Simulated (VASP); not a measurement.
Given:

```xyz
1
Lattice="-1.6527 1.6527 1.6527 1.6527 -1.6527 1.6527 1.6527 1.6527 -1.6527" Properties=species:S:1:pos:R:3 pbc="T T T"
Nb     0.0000     0.0000     0.0000
```

Level of theory: PBE GGA, VASP's PBE PAW potentials (set 64) (plane waves; VASP). Run with 480 eV cut-off, 18×18×18 Γ-centred mesh, first-order Methfessel-Paxton smearing of 0.10 eV, potentials Nb_sv.

Each row applies one change to this cell, which was relaxed at other settings and keeps the small stress of the first row; at a fixed cut-off the stress holds a Pulay part, so it need not integrate to ΔE exactly. Stress is in GPa, positive when the cell is compressed.

| change | ΔE (meV/atom) | σxx | σyy | σzz | largest shear component, with its sign (GPa) | largest force (eV/Å) |
|---|---|---|---|---|---|---|
| none | 0.0 | 0.38 | 0.38 | 0.38 | 0.00 | 0.000 |
| isotropic strain of +0.5 % | 1.1 | -2.09 | -2.09 | -2.09 | 0.00 | 0.000 |
| isotropic strain of -0.5 % | 3.2 | 3.00 | 3.00 | 3.00 | 0.00 | 0.000 |
| isotropic strain of +1.0 % | 6.4 | -4.42 | -4.42 | -4.42 | 0.00 | 0.000 |
| isotropic strain of -1.0 % | 10.8 | 5.80 | 5.80 | 5.80 | 0.00 | 0.000 |
| isotropic strain of +1.5 % | 15.5 | -6.62 | -6.62 | -6.62 | 0.00 | 0.000 |
| isotropic strain of -1.5 % | … | … | … | … | … | … |
| isotropic strain of +2.0 % | 28.5 | -8.70 | -8.70 | -8.70 | 0.00 | 0.000 |
| isotropic strain of -2.0 % | 40.6 | 11.94 | 11.94 | 11.94 | 0.00 | 0.000 |
| isotropic strain of +2.5 % | 45.1 | -10.65 | -10.65 | -10.65 | 0.00 | 0.000 |
| isotropic strain of -2.5 % | … | … | … | … | … | … |
| isotropic strain of +3.0 % | 65.3 | -12.50 | -12.50 | -12.50 | 0.00 | 0.000 |
| isotropic strain of -3.0 % | 90.7 | 18.74 | 18.74 | 18.74 | 0.00 | 0.000 |

### Question
Some entries are withheld; supply them.

### Answer

- isotropic strain of -1.5 %, ΔE (meV/atom): 23.2
- isotropic strain of -1.5 %, σxx: 8.78
- isotropic strain of -1.5 %, σyy: 8.78
- isotropic strain of -1.5 %, σzz: 8.78
- isotropic strain of -1.5 %, largest shear component, with its sign (GPa): 0.00
- isotropic strain of -1.5 %, largest force (eV/Å): 0.000
- isotropic strain of -2.5 %, ΔE (meV/atom): 63.0
- isotropic strain of -2.5 %, σxx: 15.26
- isotropic strain of -2.5 %, σyy: 15.26
- isotropic strain of -2.5 %, σzz: 15.26
- isotropic strain of -2.5 %, largest shear component, with its sign (GPa): 0.00
- isotropic strain of -2.5 %, largest force (eV/Å): 0.000

Failed runs are left out, and for metals the shear rows, which the mesh's noise covers.

The compound is Nb in the bcc structure.
